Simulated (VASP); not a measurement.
These are PBE GGA, VASP's PBE PAW potentials (set 64) (plane waves; VASP 6.6.1) values and carry that method's errors.

A VASP calculation is set up with these files.

### INCAR
```
SYSTEM=Hg3ZnTe4
PREC=Accurate; ENCUT=400; LREAL=F
LASPH=T
EDIFF=1E-6; NELM=100; ALGO=Normal
LMAXMIX=6
ISMEAR=1; SIGMA=0.1
GGA=PE
IBRION=2; NSW=60; ISIF=3
EDIFFG=-0.02
LWAVE=F; LCHARG=F
```

File KPOINTS:
```
kpoints
0
Gamma
  5 5 5
```

**POSCAR**
```
Hg3ZnTe4
1
    6.5259162275    -0.0000000000    -0.0000000000
    0.0000000000     6.5259162275    -0.0000000000
    0.0000000000     0.0000000000     6.5259162275
Zn Te Hg
1 4 3
Direct
  0.0000000000   0.0000000000   0.0000000000
  0.2391756335   0.2391756335   0.2391756335
  0.7608243665   0.7608243665   0.2391756335
  0.7608243665   0.2391756335   0.7608243665
  0.2391756335   0.7608243665   0.7608243665
  0.5000000000   0.5000000000   0.0000000000
  0.5000000000   0.0000000000   0.5000000000
  0.0000000000   0.5000000000   0.5000000000
```

POTCAR, in this order: Zn Te Hg (PBE.64 set). Program: vasp_std.

Output of the run:

OUTCAR:
```
 ion  position               nearest neighbor table
   1  0.000  0.000  0.000-   2 2.70   3 2.70   4 2.70   5 2.70
   2  0.239  0.239  0.239-   1 2.70   6 2.87   7 2.87   8 2.87
   3  0.761  0.761  0.239-   1 2.70   6 2.87   7 2.87   8 2.87
   4  0.761  0.239  0.761-   1 2.70   6 2.87   7 2.87   8 2.87
   5  0.239  0.761  0.761-   1 2.70   6 2.87   7 2.87   8 2.87
   6  0.500  0.500  0.000-   2 2.87   3 2.87   4 2.87   5 2.87
   7  0.500  0.000  0.500-   2 2.87   3 2.87   4 2.87   5 2.87
   8  0.000  0.500  0.500-   2 2.87   3 2.87   4 2.87   5 2.87
  LATTYP: Found a simple cubic cell.
 ALAT       =     6.5259162275
 Subroutine PRICEL returns:
 Original cell was already a primitive cell.
 Subroutine GETGRP returns: Found 24 space group operations
The static configuration has the point symmetry T_d .
The dynamic configuration has the point symmetry T_d .
 Subroutine INISYM returns: Found 24 space group operations
 Subroutine IBZKPT returns following result:
 Found     10 irreducible k-points:

 Following reciprocal coordinates:
            Coordinates               Weight
  0.000000  0.000000  0.000000      1.000000
  0.200000  0.000000  0.000000      6.000000
  0.400000  0.000000  0.000000      6.000000
...
```

File OSZICAR:
```
       N       E                     dE             d eps       ncg     rms          rms(c)
DAV:   1     0.451464592913E+03    0.45146E+03   -0.26957E+04   860   0.123E+03
DAV:   2     0.159338938169E+02   -0.43553E+03   -0.42374E+03   967   0.312E+02
DAV:   3    -0.162471905502E+02   -0.32181E+02   -0.31980E+02   990   0.917E+01
DAV:   4    -0.168621669753E+02   -0.61498E+00   -0.61375E+00  1002   0.126E+01
DAV:   5    -0.168716108674E+02   -0.94439E-02   -0.94428E-02  1014   0.155E+00    0.124E+01
DAV:   6    -0.160783079935E+02    0.79330E+00   -0.22791E+00  1059   0.171E+01    0.962E+00
DAV:   7    -0.160781216901E+02    0.18630E-03   -0.92686E-01  1051   0.616E+00    0.393E+00
DAV:   8    -0.160700530034E+02    0.80687E-02   -0.87657E-02  1073   0.461E+00    0.111E+00
DAV:   9    -0.160712177845E+02   -0.11648E-02   -0.11681E-02   998   0.102E+00    0.485E-01
DAV:  10    -0.160715548542E+02   -0.33707E-03   -0.16774E-03   917   0.362E-01    0.124E-01
DAV:  11    -0.160715604105E+02   -0.55563E-05   -0.35870E-04  1011   0.177E-01    0.261E-02
DAV:  12    -0.160715914931E+02   -0.31083E-04   -0.12604E-04   904   0.604E-02    0.440E-02
DAV:  13    -0.160715882412E+02    0.32519E-05   -0.89561E-06   965   0.240E-02    0.297E-02
DAV:  14    -0.160715872801E+02    0.96111E-06   -0.91746E-06   809   0.275E-02
   1 F= -.16071587E+02 E0= -.16071786E+02  d E =-.160716E+02
       N       E                     dE             d eps       ncg     rms          rms(c)
DAV:   1    -0.160763143695E+02   -0.47261E-02   -0.93707E-02   960   0.267E+00    0.495E-01
DAV:   2    -0.160724574416E+02    0.38569E-02   -0.13434E-02   962   0.157E+00    0.152E-01
DAV:   3    -0.160720072582E+02    0.45018E-03   -0.17234E-03   913   0.411E-01    0.161E-01
DAV:   4    -0.160719451326E+02    0.62126E-04   -0.14859E-04  1061   0.139E-01    0.810E-02
DAV:   5    -0.160719031159E+02    0.42017E-04   -0.73286E-05   887   0.406E-02    0.147E-02
DAV:   6    -0.160719010350E+02    0.20809E-05   -0.50933E-06   902   0.177E-02    0.167E-02
DAV:   7    -0.160719015118E+02   -0.47675E-06   -0.12620E-06   480   0.869E-03
   2 F= -.16071902E+02 E0= -.16072100E+02  d E =-.314232E-03
```

File OUTCAR:
```
------------------------ aborting loop because EDIFF is reached ----------------------------------------
  FORCE on cell =-STRESS in cart. coord.  units (eV):
  Direction    XX          YY          ZZ          XY          YZ          ZX
  --------------------------------------------------------------------------------------
  Total        0.0375399      0.0375399      0.0375399      0.0000000     -0.0000000     -0.0000000
  in kB        0.2158462      0.2158462      0.2158462      0.0000000     -0.0000000     -0.0000000
  external PRESSURE =       0.2158462 kB  Pullay stress =       0.0000000 kB
  volume of cell :      278.65
      direct lattice vectors                 reciprocal lattice vectors
     6.531603027 -0.000000000 -0.000000000     0.153101772  0.000000000  0.000000000
    -0.000000000  6.531603027  0.000000000     0.000000000  0.153101772 -0.000000000
    -0.000000000  0.000000000  6.531603027     0.000000000 -0.000000000  0.153101772
 POSITION                                       TOTAL-FORCE (eV/Angst)
 -----------------------------------------------------------------------------------
      6.53160      0.00000      6.53160         0.000000     -0.000000      0.000000
      1.56146      1.56146      1.56146        -0.010002     -0.010002     -0.010002
      4.97015      4.97015      1.56146         0.010002      0.010002     -0.010002
      4.97015      1.56146      4.97015         0.010002     -0.010002      0.010002
      1.56146      4.97015      4.97015        -0.010002      0.010002      0.010002
      3.26580      3.26580      6.53160        -0.000000      0.000000      0.000000
      3.26580      0.00000      3.26580         0.000000     -0.000000      0.000000
      6.53160      3.26580      3.26580        -0.000000      0.000000      0.000000
 -----------------------------------------------------------------------------------
    total drift:                                0.000000      0.000000     -0.000000
  FREE ENERGIE OF THE ION-ELECTRON SYSTEM (eV)
  ---------------------------------------------------
  free  energy   TOTEN  =       -16.0719015118 eV

  energy  without entropy=      -16.0724981802  energy(sigma->0) =      -16.07210040

 reached required accuracy - stopping structural energy minimisation
```
(Selected blocks of OUTCAR.)

**CONTCAR**
```
Hg3ZnTe4
   1.00000000000000
     6.5316030272561587   -0.0000000000000000   -0.0000000000000000
    -0.0000000000000000    6.5316030272561587    0.0000000000000000
    -0.0000000000000000    0.0000000000000000    6.5316030272561587
  Zn              Te              Hg
     1     4     3
Direct
     1.0000000000000000    0.0000000000000000    1.0000000000000000
     0.2390619058884199    0.2390619058884199    0.2390619058884199
     0.7609380941115801    0.7609380941115801    0.2390619058884199
     0.7609380941115801    0.2390619058884199    0.7609380941115801
     0.2390619058884199    0.7609380941115801    0.7609380941115801
     0.5000000000000000    0.5000000000000000    1.0000000000000000
     0.5000000000000000    0.0000000000000000    0.5000000000000000
     1.0000000000000000    0.5000000000000000    0.5000000000000000
```

### OUTCAR
```
 val. band max:        2.3665645309   @ k =   0.0000   0.0000   0.0000

 cond. band min:       3.2765242529   @ k =   0.4000   0.4000   0.4000


 Fermi energy:         2.3693519924

 k-point     1 :       0.0000    0.0000    0.0000
  band No.  band energies     occupation
      1      -9.0618      2.00000
      2      -8.3179      2.00000
      3      -8.3179      2.00000
      4      -8.3179      2.00000
      5      -4.4981      2.00000
      6      -4.4981      2.00000
      7      -4.4981      2.00000
      8      -4.4071      2.00000
      9      -4.4071      2.00000
     10      -4.3288      2.00000
     11      -4.3288      2.00000
     12      -4.3288      2.00000
     13      -4.2634      2.00000
     14      -4.1845      2.00000
     15      -4.1845      2.00000
     16      -4.1648      2.00000
     17      -4.1648      2.00000
     18      -4.1648      2.00000
     19      -4.0133      2.00000
     20      -4.0133      2.00000
     21      -3.9856      2.00000
     22      -3.7852      2.00000
     23      -3.7852      2.00000
     24      -3.7852      2.00000
     25      -2.5516      2.00000
     26      -2.5516      2.00000
     27      -2.5241      2.00000
     28       0.3586      2.00000
     29       0.3586      2.00000
     30       0.3586      2.00000
     31       0.5042      2.00000
     32       0.5042      2.00000
     33       0.5042      2.00000
     34       1.9140      2.00000
     35       2.3666      1.04716
     36       2.3666      1.04716
     37       2.3666      1.04716
     38       4.0428     -0.00000
     39       4.0428     -0.00000
     40       5.0800      0.00000
     41       5.0800      0.00000
     42       5.0800      0.00000
     43       5.1321      0.00000

 k-point     2 :       0.2000    0.0000    0.0000
  band No.  band energies     occupation
      1      -8.9994      2.00000
      2      -8.3961      2.00000
      3      -8.3181      2.00000
      4      -8.3181      2.00000
      5      -4.4914      2.00000
...
```

The lines "val. band max" and "cond. band min" don't give a gap here: bands 35 to 37 meet at Γ and are only partly filled, so PBE makes this cell gapless.

Unless said otherwise, spin-orbit coupling is left out, though it shifts the bands of the heavy elements here.

The structure was generated: Hg3ZnTe4 was put into an ordered model structure (P-43m), which need not be its known phase. This run relaxes it. Symmetry was kept, so distortions that lower it aren't found. The start is the result of an earlier pass.
